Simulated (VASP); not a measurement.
# NbPb (Pm-3m) in VASP: a series of runs

NbPb is run at these levels: PBEsol; tasks: single point, relaxation of cell and atoms.

Program: VASP 6.6.1. These are calculated values, not measurements. Logs are shortened: lines on timing, memory, paths and dates and some standing lists are left out, and cuts for length are marked.

**1. The cell of the first run**

It takes space group Pm-3m (No. 221, cubic). Conventional cell: a = 3.439 Å, b = 3.439 Å, c = 3.439 Å, α = 90.00°, β = 90.00°, γ = 90.00°. Within 3.9 Å of Pb (site symmetry m-3m) lie 8 Nb at 2.98 Å and 6 Pb at 3.44 Å. Within 3.9 Å of Nb (site symmetry m-3m) lie 8 Pb at 2.98 Å and 6 Nb at 3.44 Å.

**2. Single point, PBEsol**

Input file INCAR:

```
PREC = Accurate
ENCUT = 520
EDIFF = 1E-7
ISMEAR = 1
SIGMA = 0.05
LREAL = False
LASPH = True
NELM = 100
ALGO = Normal
ISIF = 2
LWAVE = False
LCHARG = False
GGA = PS
NBANDS = 20
```

Input file KPOINTS:

```
Automatic mesh
0
Gamma
  5 5 5
```

Input file POSCAR:

```
NbPb
1.0
    3.4385692077      0.0000000000      0.0000000000
    0.0000000000      3.4385692077      0.0000000000
    0.0000000000      0.0000000000      3.4385692077
Pb Nb
1 1
Direct
    0.0000000000      0.0000000000      0.0000000000
    0.5000000000      0.5000000000      0.5000000000
```

Potentials or basis: VASP PAW PBE potentials, release 64 (Pb_d, Nb_sv).

The run is started by

```bash
$ cat potpaw_PBE.64/Pb_d/POTCAR potpaw_PBE.64/Nb_sv/POTCAR > POTCAR
$ mpirun -np 1 vasp_std > vasp.out
```

OUTCAR:

```text
PREC = Accurate
   ENCUT = 520
   EDIFF = 1E-7
   ISMEAR = 1
   LREAL = False
   LASPH = True
   NELM = 100
   ISIF = 2
   GGA = PS

 ion  position               nearest neighbor table
   1  0.000  0.000  0.000-   2 2.98   2 2.98   2 2.98   2 2.98   2 2.98   2 2.98   2 2.98   2 2.98

   2  0.500  0.500  0.500-   1 2.98   1 2.98   1 2.98   1 2.98   1 2.98   1 2.98   1 2.98   1 2.98

  LATTYP: Found a simple cubic cell.
 ALAT       =     3.4385692077

  Lattice vectors:

 A1 = (   3.4385692077,   0.0000000000,   0.0000000000)
 A2 = (   0.0000000000,   3.4385692077,   0.0000000000)
 A3 = (   0.0000000000,   0.0000000000,   3.4385692077)

Analysis of symmetry for initial positions (statically):
=====================================================================
 Subroutine PRICEL returns:
 Original cell was already a primitive cell.

 Routine SETGRP: Setting up the symmetry group for a
 simple cubic supercell.

 Subroutine GETGRP returns: Found 48 space group operations
 (whereof 48 operations were pure point group operations)
 out of a pool of 48 trial point group operations.

The static configuration has the point symmetry O_h .

Analysis of symmetry for dynamics (positions and initial velocities):
=====================================================================
 Subroutine PRICEL returns:
 Original cell was already a primitive cell.

 Routine SETGRP: Setting up the symmetry group for a
 simple cubic supercell.

 Subroutine GETGRP returns: Found 48 space group operations
 (whereof 48 operations were pure point group operations)
 out of a pool of 48 trial point group operations.

The dynamic configuration has the point symmetry O_h .

 Subroutine INISYM returns: Found 48 space group operations
 (whereof 48 operations are pure point group operations),
 and found     1 'primitive' translations

----------------------------------------------------------------------------------------

                                     Primitive cell

  volume of cell :      40.6568

  direct lattice vectors                    reciprocal lattice vectors
     3.438569208  0.000000000  0.000000000     0.290818634  0.000000000  0.000000000
     0.000000000  3.438569208  0.000000000     0.000000000  0.290818634  0.000000000
     0.000000000  0.000000000  3.438569208     0.000000000  0.000000000  0.290818634

  length of vectors
     3.438569208  3.438569208  3.438569208     0.290818634  0.290818634  0.290818634

[... 62 lines left out ...]
   LASPH  =      T    aspherical Exc in radial PAW
   ENCUT  =  520.0 eV  38.22 Ry    6.18 a.u.   6.39  6.39  6.39*2*pi/ulx,y,z
   NELM   =    100;   NELMIN=  2; NELMDL= -5     # of ELM steps
   EDIFF  = 0.1E-06   stopping-criterion for ELM
   LREAL  =      F    real-space projection
   EDIFFG = 0.1E-05   stopping-criterion for IOM
   NSW    =      0    number of steps for IOM
   IBRION =     -1    ionic relax: 0-MD 1-quasi-New 2-CG
   NFREE  =      0    steps in history (QN), initial steepest desc. (CG)
   ISIF   =      2    stress and relaxation
   ISYM   =      2    0-nonsym 1-usesym 2-fastsym
   POTIM  = 0.5000    time-step for ionic-motion
   TEBEG  =    0.0;   TEEND  =   0.0 temperature during run
   PSTRESS=    0.0 pullay stress
   NELECT =      27.0000    total number of electrons
   NUPDOWN=      -1.0000    fix difference up-down
   EMIN   =  10.00;   EMAX   =-10.00  energy-range for DOS
   EFERMI =   0.00;   METHOD = LEGACY
   ISMEAR =     1;   SIGMA  =   0.05  broadening in eV -4-tet -1-fermi 0-gaus
   EFERMI_NEDOS =   21; number of points for ismear=-14 and -15
   IALGO  =     38    algorithm
   IMIX   =      4    mixing-type and parameters
     AMIX     =   0.40;   BMIX     =  1.00
     AMIX_MAG =   1.60;   BMIX_MAG =  1.00
  volume/ion in A,a.u.               =      20.33       137.18
  Fermi-wavevector in a.u.,A,eV,Ry     =   1.428296  2.699089 27.756298  2.040030
  Thomas-Fermi vector in A             =   2.548373
   LORBIT       =      0    0 simple, 1 ext, 2 COOP (PROOUT), +10 PAW based schemes
   GGA     = PS    functional components
   LHFCALC =     F    Hartree Fock is set to
   AEXX    =    0.0000 exact exchange contribution
   IVDW    =     0    specifies the selected vdW correction
   LEPSILON=     F    determine dielectric tensor
   LRPA    =     F    only Hartree local field effects (RPA)
 non-spin polarized calculation
 Methfessel and Paxton  Order N= 1 SIGMA  =   0.05
  energy-cutoff  :      520.00
  volume of cell :       40.66
 maximum number of plane-waves:      1101
 NGX is ok and might be reduce to    28
   NGX = 13   NGY = 13   NGZ = 13

 number of electron      26.9999994 magnetization

 Free energy of the ion-electron system (eV)
  ---------------------------------------------------
  ext. energy  EPLUGINS =         0.00000000
  ---------------------------------------------------
  free energy    TOTEN  =       -14.03751007 eV

  energy without entropy =      -14.03661788  energy(sigma->0) =      -14.03721267

 E-fermi :  10.9865     XC(G=0): -12.2227

 val. band max:       10.9446303342   @ k =   0.2000   0.2000   0.0000
 cond. band min:      11.0041445370   @ k =   0.2000   0.2000   0.2000
 fundamental gap:      0.0595142028
 Fermi energy:        10.9864710696

 k-point     1 :       0.0000    0.0000    0.0000
  band No.  band energies     occupation
      1     -43.9189      2.00000
      2     -19.9535      2.00000
      3     -19.9535      2.00000
      4     -19.9535      2.00000
      5      -5.9494      2.00000
      6      -5.9494      2.00000
[... 219 lines left out ...]
     19      17.8337      0.00000
     20      18.4275      0.00000

------------------------ aborting loop because EDIFF is reached ----------------------------------------

  FORCE on cell =-STRESS in cart. coord.  units (eV):
  Direction    XX          YY          ZZ          XY          YZ          ZX
  --------------------------------------------------------------------------------------
  -------------------------------------------------------------------------------------
  Total       -0.0385287     -0.0385287     -0.0385287      0.0000000     -0.0000000      0.0000000
  in kB       -1.5183133     -1.5183133     -1.5183133      0.0000000     -0.0000000      0.0000000
  external PRESSURE =      -1.5183133 kB  Pullay stress =       0.0000000 kB

 VOLUME and BASIS-vectors are now :
 -----------------------------------------------------------------------------
  energy-cutoff  :      520.00
  volume of cell :       40.66
      direct lattice vectors                 reciprocal lattice vectors
     3.438569208  0.000000000  0.000000000     0.290818634  0.000000000  0.000000000
     0.000000000  3.438569208  0.000000000     0.000000000  0.290818634  0.000000000
     0.000000000  0.000000000  3.438569208     0.000000000  0.000000000  0.290818634

 POSITION                                       TOTAL-FORCE (eV/Angst)
 -----------------------------------------------------------------------------------
      0.00000      0.00000      0.00000         0.000000      0.000000      0.000000
      1.71928      1.71928      1.71928         0.000000      0.000000      0.000000
 -----------------------------------------------------------------------------------
    total drift:                               -0.000000      0.000000      0.000000

  FREE ENERGIE OF THE ION-ELECTRON SYSTEM (eV)
  ---------------------------------------------------
  free  energy   TOTEN  =       -14.0375100711 eV

  energy  without entropy=      -14.0366178754  energy(sigma->0) =      -14.03721267
```

OSZICAR:

```text
N       E                     dE             d eps       ncg     rms          rms(c)
DAV:   1     0.306481335322E+03    0.30648E+03   -0.13816E+04   400   0.157E+03
DAV:   2     0.996379637638E+01   -0.29652E+03   -0.28937E+03   404   0.504E+02
DAV:   3    -0.137298732453E+02   -0.23694E+02   -0.22971E+02   700   0.148E+02
DAV:   4    -0.146942412822E+02   -0.96437E+00   -0.92660E+00   568   0.213E+01
DAV:   5    -0.147725025814E+02   -0.78261E-01   -0.77940E-01   632   0.489E+00    0.627E+00
DAV:   6    -0.140918704305E+02    0.68063E+00   -0.20276E+00   560   0.115E+01    0.156E+00
DAV:   7    -0.140490546353E+02    0.42816E-01   -0.19554E-01   592   0.498E+00    0.951E-01
DAV:   8    -0.140383046769E+02    0.10750E-01   -0.26369E-02   592   0.190E+00    0.339E-01
DAV:   9    -0.140374939037E+02    0.81077E-03   -0.27412E-03   576   0.705E-01    0.911E-02
DAV:  10    -0.140375077862E+02   -0.13882E-04   -0.23816E-04   616   0.135E-01    0.380E-02
DAV:  11    -0.140375100397E+02   -0.22535E-05   -0.15216E-05   600   0.436E-02    0.272E-03
DAV:  12    -0.140375100711E+02   -0.31358E-07   -0.59773E-07   576   0.935E-03
   1 F= -.14037510E+02 E0= -.14037213E+02  d E =-.892196E-03
```

Run time: 16 s. Hardware: 1 thread of Intel Xeon 8259CL, shared host; peak memory 0.16 GiB.

What came out:

```yaml
Free_energy: -14.0375 eV
Pressure: -0.2 GPa
Band_gap_on_the_k_mesh: zero (an odd number of electrons rules out a gap without spin polarisation)
```

Levels at points of the mesh, in eV from the Fermi level:
| k point | band 10 | band 11 | band 12 | band 13 | band 14 | band 15 | band 16 | band 17 |
| --- | --- | --- | --- | --- | --- | --- | --- | --- |
| (0.00, 0.00, 0.00) | -11.80 | -1.69 | -1.69 | 1.63 | 1.63 | 1.63 | 2.59 | 2.59 |

Caveat: the k points lie up to 0.37 Å⁻¹ apart, too coarse for converged energies and pressures of a metal; the PAW data sets were made with another functional, which shifts forces and pressure a little; spin-orbit coupling is left out, which moves the levels of the heavy elements.

**3. Single point, PBEsol**

Input file INCAR:

```
SYSTEM = NbPb
ALGO = Normal ; EDIFF = 1E-6
ENCUT = 520 ; GGA = PS
ISIF = 2 ; ISMEAR = 1
LASPH = .True. ; LCHARG = .False.
LREAL = .False. ; LWAVE = .False.
NBANDS = 20 ; NELM = 60
PREC = Accurate ; SIGMA = 0.05
```

Input file KPOINTS:

```
k-points
0
Gamma
  5 5 5
  0 0 0
```

POSCAR is that of step 2.

Potentials or basis: VASP PAW PBE potentials, release 64 (Pb_d, Nb_sv).

The run is started by

```bash
$ cat potpaw_PBE.64/Pb_d/POTCAR potpaw_PBE.64/Nb_sv/POTCAR > POTCAR
$ mpirun -np 1 vasp_std > vasp.out
```

Wall time 15 s (1 thread of Intel Xeon 8259CL, shared host); peak memory 0.16 GiB.

The run converged. Its results:

```yaml
Free_energy: -14.0375 eV
Pressure: -0.2 GPa
Band_gap_on_the_k_mesh: zero (an odd number of electrons rules out a gap without spin polarisation)
```

Levels at points of the mesh, in eV from the Fermi level:
| k point | band 10 | band 11 | band 12 | band 13 | band 14 | band 15 | band 16 | band 17 |
| --- | --- | --- | --- | --- | --- | --- | --- | --- |
| (0.00, 0.00, 0.00) | -11.80 | -1.69 | -1.69 | 1.63 | 1.63 | 1.63 | 2.59 | 2.59 |

Caveat: the k points lie up to 0.37 Å⁻¹ apart, too coarse for converged energies and pressures of a metal; the PAW data sets were made with another functional, which shifts forces and pressure a little; spin-orbit coupling is left out, which moves the levels of the heavy elements.

[end of part 1 of 2]

The gap in the log of VASP goes by the Fermi energy; the results here count the filled bands.